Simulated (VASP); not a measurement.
Calculation: r2SCAN meta-GGA, VASP's PBE PAW potentials (set 64) (plane waves; VASP 6.6.1).

VASP ran on this input.

KPOINTS_OPT:
```
k-points along high-symmetry lines
10
Line-mode
Reciprocal
  0.000000   0.000000   0.000000 ! GAMMA
  0.000000   0.500000   0.000000 ! X

  0.000000   0.500000   0.000000 ! X
  0.500000   0.500000   0.000000 ! M

  0.500000   0.500000   0.000000 ! M
  0.000000   0.000000   0.000000 ! GAMMA

  0.000000   0.000000   0.000000 ! GAMMA
  0.500000   0.500000   0.500000 ! R

  0.500000   0.500000   0.500000 ! R
  0.000000   0.500000   0.000000 ! X

  0.500000   0.500000   0.500000 ! R
  0.500000   0.500000   0.000000 ! M
```

**INCAR**
```
SYSTEM = Fe3Ge
PREC = Accurate
ENCUT = 400
EDIFF = 1E-7
NELM = 100
ALGO = Normal
LREAL = .FALSE.
LASPH = .TRUE.
ISMEAR = -5
METAGGA = R2SCAN
LMIXTAU = .TRUE.
LMAXMIX = 4
ISPIN = 2
LORBIT = 11
LWAVE = .FALSE.
LCHARG = .FALSE.
NEDOS = 601
ISIF = 2
```

**KPOINTS**
```
Automatic mesh
0
Gamma
11 11 11
0 0 0
```

### POSCAR
```
Fe3Ge
1
    3.6605000000     0.0000000000     0.0000000000
    0.0000000000     3.6605000000     0.0000000000
    0.0000000000     0.0000000000     3.6605000000
Fe Ge
3 1
Direct
  0.0000000000   0.5000000000   0.5000000000
  0.5000000000   0.0000000000   0.5000000000
  0.5000000000   0.5000000000   0.0000000000
  0.0000000000   0.0000000000   0.0000000000
```

POTCAR, in this order: Fe Ge_d (PBE.64 set). Program: vasp_std. The INCAR's line for the spin-polarised start is left out here.

Output of the run:

**OSZICAR**
```
       N       E                     dE             d eps       ncg     rms          rms(c)
DAV:   1     0.257896145371E+03    0.25790E+03   -0.14681E+04  6339   0.269E+03
DAV:   2    -0.226416588825E+02   -0.28054E+03   -0.26786E+03  6048   0.527E+02
DAV:   3    -0.618753926963E+02   -0.39234E+02   -0.36887E+02  6089   0.167E+02
DAV:   4    -0.633834056062E+02   -0.15080E+01   -0.14952E+01  6941   0.389E+01
DAV:   5    -0.634124412829E+02   -0.29036E-01   -0.28957E-01  6744   0.504E+00    0.212E+01
DAV:   6    -0.588133582784E+02    0.45991E+01   -0.52864E+01  7262   0.940E+01    0.176E+01
DAV:   7    -0.571856661089E+02    0.16277E+01   -0.74093E+00  6828   0.390E+01    0.837E+00
DAV:   8    -0.572969259202E+02   -0.11126E+00   -0.53822E-01  7245   0.556E+00    0.398E+00
DAV:   9    -0.572849809392E+02    0.11945E-01   -0.12036E-01  7035   0.346E+00    0.124E+00
DAV:  10    -0.572913744799E+02   -0.63935E-02   -0.33464E-02  8346   0.206E+00    0.234E-01
DAV:  11    -0.572921427618E+02   -0.76828E-03   -0.20553E-03  6503   0.422E-01    0.142E-01
DAV:  12    -0.572921359275E+02    0.68343E-05   -0.25914E-04  6856   0.197E-01    0.667E-02
DAV:  13    -0.572921388052E+02   -0.28777E-05   -0.61667E-05  7317   0.900E-02    0.185E-02
DAV:  14    -0.572921481512E+02   -0.93461E-05   -0.19524E-05  6973   0.410E-02    0.109E-02
DAV:  15    -0.572921450531E+02    0.30981E-05   -0.19737E-06  6414   0.120E-02    0.335E-03
DAV:  16    -0.572921434718E+02    0.15813E-05   -0.36846E-07  6509   0.618E-03    0.991E-04
DAV:  17    -0.572921437212E+02   -0.24943E-06   -0.47984E-08  3273   0.223E-03    0.290E-04
DAV:  18    -0.572921438531E+02   -0.13188E-06   -0.94081E-09  3225   0.808E-04    0.172E-04
DAV:  19    -0.572921438498E+02    0.33178E-08   -0.20949E-09  3198   0.488E-04
   1 F= -.57292144E+02 E0= -.57292144E+02  d E =0.000000E+00  mag=     7.7706
       N       E                     dE             ncg
       N       E                     dE             ncg
```

OUTCAR:
```
------------------------ aborting loop because EDIFF is reached ----------------------------------------
  FORCE on cell =-STRESS in cart. coord.  units (eV):
  Direction    XX          YY          ZZ          XY          YZ          ZX
  --------------------------------------------------------------------------------------
  Total       -0.0783875     -0.0783875     -0.0783875      0.0000000      0.0000000     -0.0000000
  in kB       -2.5605669     -2.5605669     -2.5605669      0.0000000      0.0000000     -0.0000000
  external PRESSURE =      -2.5605669 kB  Pullay stress =       0.0000000 kB
  volume of cell :       49.05
      direct lattice vectors                 reciprocal lattice vectors
     3.660500000  0.000000000  0.000000000     0.273186723  0.000000000  0.000000000
     0.000000000  3.660500000  0.000000000     0.000000000  0.273186723  0.000000000
     0.000000000  0.000000000  3.660500000     0.000000000  0.000000000  0.273186723
 POSITION                                       TOTAL-FORCE (eV/Angst)
 -----------------------------------------------------------------------------------
      0.00000      1.83025      1.83025         0.000000      0.000000      0.000000
      1.83025      0.00000      1.83025         0.000000      0.000000      0.000000
      1.83025      1.83025      0.00000         0.000000      0.000000      0.000000
      0.00000      0.00000      0.00000         0.000000      0.000000      0.000000
 -----------------------------------------------------------------------------------
    total drift:                                0.000000     -0.000000     -0.000000
  FREE ENERGIE OF THE ION-ELECTRON SYSTEM (eV)
  ---------------------------------------------------
  free  energy   TOTEN  =       -57.2921438498 eV

  energy  without entropy=      -57.2921438498  energy(sigma->0) =      -57.29214385

 total charge

# of ion       s       p       d       tot
------------------------------------------
    1        0.436   0.533   6.222   7.192
    2        0.436   0.533   6.222   7.192
    3        0.436   0.533   6.222   7.192
    4        1.069   1.351  10.095  12.515
--------------------------------------------------
tot          2.378   2.952  28.761  34.090

 magnetization (x)

# of ion       s       p       d       tot
------------------------------------------
    1        0.006  -0.028   2.712   2.690
    2        0.006  -0.028   2.712   2.690
    3        0.006  -0.028   2.712   2.690
    4        0.004  -0.163  -0.004  -0.164
--------------------------------------------------
tot          0.022  -0.248   8.133   7.907
```
(Selected blocks of OUTCAR.)

OUTCAR:
```
 val. band max:        7.4230639999   @ k =   0.1818   0.0000   0.0000

 cond. band min:       7.1985714853   @ k =   0.1818   0.1818   0.1818


 Fermi energy:         7.3425475380

 spin component 1

 k-point     1 :       0.0000    0.0000    0.0000
  band No.  band energies     occupation
      1     -18.0861      1.00000
      2     -18.0861      1.00000
      3     -18.0825      1.00000
      4     -18.0825      1.00000
      5     -18.0825      1.00000
      6      -5.2947      1.00000
      7       1.1227      1.00000
      8       2.2592      1.00000
      9       2.2592      1.00000
     10       2.5811      1.00000
     11       2.5811      1.00000
     12       2.5812      1.00000
     13       4.3113      1.00000
     14       4.3113      1.00000
     15       4.3113      1.00000
     16       5.0007      1.00000
     17       5.0008      1.00000
     18       5.6119      1.00000
     19       6.0793      1.00000
     20       6.0793      1.00000
     21       6.0793      1.00000
     22       6.1730      1.00000
     23       6.1730      1.00000
     24       6.1730      1.00000
     25      10.2957      0.00000
     26      13.7058      0.00000
     27      13.7058      0.00000

 k-point     2 :       0.0909    0.0000    0.0000
  band No.  band energies     occupation
      1     -18.0858      1.00000
      2     -18.0844      1.00000
      3     -18.0824      1.00000
      4     -18.0824      1.00000
      5     -18.0824      1.00000
      6      -5.2048      1.00000
      7       1.1656      1.00000
      8       2.1692      1.00000
      9       2.3214      1.00000
     10       2.5762      1.00000
     11       2.5763      1.00000
     12       2.6061      1.00000
     13       4.2195      1.00000
     14       4.2195      1.00000
     15       4.2823      1.00000
     16       4.9248      1.00000
     17       5.0003      1.00000
     18       5.5721      1.00000
     19       5.6875      1.00000
...
```

The run has a spin-polarised start. For a metal the tetrahedron method with Blöchl corrections gives inexact stress and forces.

The structure comes from a computed database's Fe3Ge entry (Pm-3m); how it stands against other phases isn't given here. The cell was not relaxed at this level.
